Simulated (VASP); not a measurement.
Computed with PBE GGA, VASP's PBE PAW potentials (set 64) (plane waves; VASP).

The input files of a VASP run:

### KPOINTS
```
K-points
0
G
  10 10 10
0 0 0
```

File POSCAR:
```
CoAl
1
    2.8600000000     0.0000000000     0.0000000000
    0.0000000000     2.8600000000     0.0000000000
    0.0000000000     0.0000000000     2.8600000000
Al Co
1 1
Direct
  0.5419580420   0.5174825175   0.5000000000
  0.0000000000   0.0000000000   0.0000000000
```

**INCAR**
```
ALGO = Normal
EDIFF = 1E-6
EDIFFG = -0.01
ENCUT = 400
GGA = PE
IBRION = 2
ISIF = 2
ISMEAR = 1
LASPH = T
LCHARG = F
LMAXMIX = 4
LREAL = F
LWAVE = F
NELM = 100
NSW = 40
PREC = Accurate
SIGMA = 0.1
SYSTEM = CoAl
```

POTCAR, in this order: Al Co (PBE.64 set). Program: vasp_std.

The resulting files:

File OSZICAR:
```
       N       E                     dE             d eps       ncg     rms          rms(c)
DAV:   1     0.309044621988E+02    0.30904E+02   -0.45891E+03  6392   0.102E+03
DAV:   2    -0.125023531968E+02   -0.43407E+02   -0.40915E+02  6272   0.176E+02
DAV:   3    -0.135526645199E+02   -0.10503E+01   -0.10407E+01  7416   0.356E+01
DAV:   4    -0.135714462321E+02   -0.18782E-01   -0.18776E-01  7586   0.433E+00
DAV:   5    -0.135720213634E+02   -0.57513E-03   -0.57512E-03  7264   0.747E-01    0.124E+01
DAV:   6    -0.163648953948E+02   -0.27929E+01   -0.71638E+01  7126   0.126E+02    0.175E+01
DAV:   7    -0.119498465468E+02    0.44150E+01   -0.31806E+01  6852   0.800E+01    0.181E+00
DAV:   8    -0.119437378458E+02    0.61087E-02   -0.22403E-01  6520   0.398E+00    0.117E+00
DAV:   9    -0.119298105564E+02    0.13927E-01   -0.47172E-02  7478   0.311E+00    0.309E-01
DAV:  10    -0.119294281356E+02    0.38242E-03   -0.10341E-03  7678   0.411E-01    0.139E-01
DAV:  11    -0.119294091376E+02    0.18998E-04   -0.56226E-05  8030   0.743E-02    0.321E-02
DAV:  12    -0.119294074975E+02    0.16401E-05   -0.37405E-06  6846   0.156E-02    0.958E-03
DAV:  13    -0.119294069630E+02    0.53450E-06   -0.99003E-07  3432   0.128E-02
   1 F= -.11929407E+02 E0= -.11929956E+02  d E =-.119294E+02
       N       E                     dE             d eps       ncg     rms          rms(c)
DAV:   1    -0.119774036957E+02   -0.47996E-01   -0.84818E+00  6438   0.244E+01    0.435E-01
DAV:   2    -0.119870869267E+02   -0.96832E-02   -0.13031E-01  9280   0.498E+00    0.482E-01
DAV:   3    -0.119843946375E+02    0.26923E-02   -0.18600E-02  7210   0.200E+00    0.227E-01
DAV:   4    -0.119838450431E+02    0.54959E-03   -0.81711E-04  7110   0.262E-01    0.932E-02
DAV:   5    -0.119837721453E+02    0.72898E-04   -0.40906E-04  9484   0.240E-01    0.146E-02
DAV:   6    -0.119837748762E+02   -0.27309E-05   -0.93272E-06  6826   0.367E-02    0.304E-03
DAV:   7    -0.119837748234E+02    0.52826E-07   -0.16522E-07  3376   0.509E-03
   2 F= -.11983775E+02 E0= -.11984318E+02  d E =-.543679E-01
       N       E                     dE             d eps       ncg     rms          rms(c)
DAV:   1    -0.119885169187E+02   -0.47420E-02   -0.17237E+00  6448   0.108E+01    0.186E-01
DAV:   2    -0.119898282096E+02   -0.13113E-02   -0.18227E-02  7466   0.189E+00    0.158E-01
DAV:   3    -0.119896237405E+02    0.20447E-03   -0.27732E-03  7350   0.745E-01    0.105E-01
DAV:   4    -0.119894943221E+02    0.12942E-03   -0.24710E-04  8420   0.190E-01    0.362E-02
DAV:   5    -0.119894850078E+02    0.93143E-05   -0.71577E-05  9532   0.104E-01    0.669E-03
DAV:   6    -0.119894852109E+02   -0.20311E-06   -0.31866E-06  3968   0.258E-02
   3 F= -.11989485E+02 E0= -.11990027E+02  d E =-.600782E-01
       N       E                     dE             d eps       ncg     rms          rms(c)
DAV:   1    -0.119894654452E+02    0.19563E-04   -0.71219E-03  6450   0.688E-01    0.116E-02
DAV:   2    -0.119894692612E+02   -0.38160E-05   -0.56020E-05  6878   0.100E-01    0.757E-03
DAV:   3    -0.119894688088E+02    0.45244E-06   -0.39123E-06  4558   0.275E-02
   4 F= -.11989469E+02 E0= -.11990011E+02  d E =-.600618E-01
       N       E                     dE             d eps       ncg     rms          rms(c)
DAV:   1    -0.119894777126E+02   -0.84513E-05   -0.16188E-03  6452   0.330E-01    0.571E-03
DAV:   2    -0.119894786620E+02   -0.94941E-06   -0.13940E-05  6958   0.481E-02    0.361E-03
DAV:   3    -0.119894785430E+02    0.11898E-06   -0.32018E-07  3276   0.622E-03
   5 F= -.11989479E+02 E0= -.11990020E+02  d E =-.973421E-05
       N       E                     dE             d eps       ncg     rms          rms(c)
DAV:   1    -0.119894794043E+02   -0.74230E-06   -0.25193E-04  6460   0.130E-01    0.271E-03
DAV:   2    -0.119894795143E+02   -0.11007E-06   -0.25633E-06  4880   0.203E-02
   6 F= -.11989480E+02 E0= -.11990021E+02  d E =-.107056E-04
       N       E                     dE             d eps       ncg     rms          rms(c)
DAV:   1    -0.119894909987E+02   -0.11594E-04   -0.11523E-03  6462   0.278E-01    0.475E-03
DAV:   2    -0.119894916225E+02   -0.62378E-06   -0.93116E-06  6824   0.400E-02
   7 F= -.11989492E+02 E0= -.11990033E+02  d E =-.121082E-04
```

File OUTCAR:
```
------------------------ aborting loop because EDIFF is reached ----------------------------------------
  FORCE on cell =-STRESS in cart. coord.  units (eV):
  Direction    XX          YY          ZZ          XY          YZ          ZX
  --------------------------------------------------------------------------------------
  Total       -0.2851326     -0.2853715     -0.2851238      0.0000417      0.0000000      0.0000000
  in kB      -19.5280694    -19.5444362    -19.5274691      0.0028535      0.0000000      0.0000000
  external PRESSURE =     -19.5333249 kB  Pullay stress =       0.0000000 kB
  volume of cell :       23.39
      direct lattice vectors                 reciprocal lattice vectors
     2.860000000  0.000000000  0.000000000     0.349650350  0.000000000  0.000000000
     0.000000000  2.860000000  0.000000000     0.000000000  0.349650350  0.000000000
     0.000000000  0.000000000  2.860000000     0.000000000  0.000000000  0.349650350
 POSITION                                       TOTAL-FORCE (eV/Angst)
 -----------------------------------------------------------------------------------
      1.49051      1.45521      1.43000        -0.006600     -0.002591      0.000000
      0.05949      0.02479      0.00000         0.006600      0.002591      0.000000
 -----------------------------------------------------------------------------------
    total drift:                               -0.001314     -0.000805     -0.000000
  FREE ENERGIE OF THE ION-ELECTRON SYSTEM (eV)
  ---------------------------------------------------
  free  energy   TOTEN  =       -11.9894916225 eV

  energy  without entropy=      -11.9911169769  energy(sigma->0) =      -11.99003341

 reached required accuracy - stopping structural energy minimisation
```
(Selected blocks of OUTCAR.)

**CONTCAR**
```
CoAl
   1.00000000000000
     2.8599999999999999    0.0000000000000000    0.0000000000000000
     0.0000000000000000    2.8599999999999999    0.0000000000000000
     0.0000000000000000    0.0000000000000000    2.8599999999999999
  Al              Co
     1     1
Direct
     0.5211573611119971    0.5088151255211797    0.5000000000000000
     0.0208006808880003    0.0086673919788199    0.0000000000000000
```

The compound is CoAl in the CsCl type structure. In the starting cell atoms are displaced from their ideal sites. This run relaxes the ions in a fixed cell. Symmetry was kept, so distortions that lower it aren't found. The run is not spin-polarised, so no magnetic state was tried.
